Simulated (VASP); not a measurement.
These are PBE GGA, VASP's PBE PAW potentials (set 64) (plane waves; VASP) values and carry that method's errors.

VASP ran on this input.

File KPOINTS:
```
Automatic mesh
0
Gamma
15 15 15
0 0 0
```

INCAR:
```
# general
SYSTEM  = Ir
PREC    = Accurate
ENCUT   = 400
LREAL   = F   # projection in real space or not
LASPH   = T   # aspherical one-centre terms
NBANDS  = 6

# electronic loop
EDIFF   = 1E-6
NELM    = 100
ALGO    = Normal   # blocked Davidson
LMAXMIX = 6   # l cut-off of mixed one-centre charges

# smearing
ISMEAR  = 1
SIGMA   = 0.1   # width (eV)

# functional
GGA     = PE   # PBE

# ions
ISIF    = 2   # forces and stress, cell fixed

# output
LWAVE   = F
LCHARG  = F
```

**POSCAR**
```
Ir
1
    0.0000000000     1.9130300000     1.9006810000
    1.8644190000     0.0000000000     1.9006810000
    1.8644190000     1.9130300000     0.0000000000
Ir
1
Direct
  0.0000000000   0.0000000000   0.0000000000
```

POTCAR, in this order: Ir (PBE.64 set). Program: vasp_std.

Output of the run:

### OUTCAR
```
 ion  position               nearest neighbor table
   1  0.000  0.000  0.000-
  LATTYP: Found a face centered orthorhombic cell.
 ALAT       =     3.7288380000
 B/A-ratio  =     1.0194494907
 C/A-ratio  =     1.0260730018
 Subroutine PRICEL returns:
 Original cell was already a primitive cell.
 Subroutine GETGRP returns: Found  8 space group operations
The static configuration has the point symmetry D_2h.
The dynamic configuration has the point symmetry D_2h.
 Subroutine INISYM returns: Found  8 space group operations
 Subroutine IBZKPT returns following result:
 Found    512 irreducible k-points:

 Following reciprocal coordinates:
            Coordinates               Weight
  0.000000  0.000000  0.000000      1.000000
  0.066667 -0.000000  0.000000      8.000000
  0.133333  0.000000 -0.000000      8.000000
  0.200000 -0.000000 -0.000000      8.000000
  0.266667  0.000000 -0.000000      8.000000
  0.333333  0.000000 -0.000000      8.000000
  0.400000  0.000000 -0.000000      8.000000
  0.466667  0.000000  0.000000      8.000000
  0.066667  0.066667  0.000000      2.000000
  0.133333  0.066667 -0.000000      8.000000
  0.200000  0.066667 -0.000000      8.000000
  0.266667  0.066667 -0.000000      8.000000
  0.333333  0.066667 -0.000000      8.000000
  0.400000  0.066667  0.000000      8.000000
  0.466667  0.066667 -0.000000      8.000000
 -0.466667  0.066667  0.000000      8.000000
 -0.400000  0.066667  0.000000      8.000000
 -0.333333  0.066667  0.000000      8.000000
 -0.266667  0.066667  0.000000      8.000000
 -0.200000  0.066667  0.000000      8.000000
 -0.133333  0.066667  0.000000      8.000000
 -0.066667  0.066667  0.000000      4.000000
  0.133333  0.133333  0.000000      2.000000
...
```

File OSZICAR:
```
       N       E                     dE             d eps       ncg     rms          rms(c)
DAV:   1     0.487001534690E+02    0.48700E+02   -0.37523E+03  6876   0.110E+03
DAV:   2    -0.824323567265E+01   -0.56943E+02   -0.54361E+02  7134   0.297E+02
DAV:   3    -0.927992423862E+01   -0.10367E+01   -0.10269E+01  6504   0.439E+01
DAV:   4    -0.930312827869E+01   -0.23204E-01   -0.23141E-01  7854   0.538E+00
DAV:   5    -0.930339474193E+01   -0.26646E-03   -0.26548E-03  6564   0.454E-01    0.171E+01
DAV:   6    -0.887173174108E+01    0.43166E+00   -0.80659E-01  6378   0.168E+01    0.737E+00
DAV:   7    -0.877575395727E+01    0.95978E-01   -0.31867E-01  6774   0.993E+00    0.150E+00
DAV:   8    -0.877000126163E+01    0.57527E-02   -0.27344E-03  6168   0.986E-01    0.475E-01
DAV:   9    -0.876914504945E+01    0.85621E-03   -0.85001E-04  6276   0.651E-01    0.185E-02
DAV:  10    -0.876915148980E+01   -0.64404E-05   -0.40372E-06  7158   0.256E-02    0.662E-03
DAV:  11    -0.876915251397E+01   -0.10242E-05   -0.49054E-07  3204   0.765E-03    0.983E-04
DAV:  12    -0.876915256855E+01   -0.54572E-07   -0.32793E-08  3078   0.333E-03
   1 F= -.87691526E+01 E0= -.87690503E+01  d E =-.306951E-03
```

### OUTCAR
```
------------------------ aborting loop because EDIFF is reached ----------------------------------------
  FORCE on cell =-STRESS in cart. coord.  units (eV):
  Direction    XX          YY          ZZ          XY          YZ          ZX
  --------------------------------------------------------------------------------------
  Total        2.9584065      2.0190304      2.2621524      0.0000000      0.0000000     -0.0000000
  in kB      349.5939443    238.5881725    267.3178258      0.0000000      0.0000000     -0.0000000
  external PRESSURE =     285.1666475 kB  Pullay stress =       0.0000000 kB
  volume of cell :       13.56
      direct lattice vectors                 reciprocal lattice vectors
     0.000000000  1.913030000  1.900681000    -0.268180060  0.261365478  0.263063607
     1.864419000  0.000000000  1.900681000     0.268180060 -0.261365478  0.263063607
     1.864419000  1.913030000  0.000000000     0.268180060  0.261365478 -0.263063607
 POSITION                                       TOTAL-FORCE (eV/Angst)
 -----------------------------------------------------------------------------------
      0.00000      0.00000      0.00000         0.000000      0.000000      0.000000
 -----------------------------------------------------------------------------------
    total drift:                                0.000000     -0.000000      0.000000
  FREE ENERGIE OF THE ION-ELECTRON SYSTEM (eV)
  ---------------------------------------------------
  free  energy   TOTEN  =        -8.7691525685 eV

  energy  without entropy=       -8.7688456175  energy(sigma->0) =       -8.76905025
```
(Selected blocks of OUTCAR.)

The crystal is fcc Ir with its cell strained to face-centred orthorhombic (Fmmm). The cell was not relaxed at this level, and the one atom sits on its ideal site. The run is one of a series of settings (NBANDS = 6 against the base run), some of them coarse on purpose. VASP warned that the highest band is occupied, so more bands are needed.
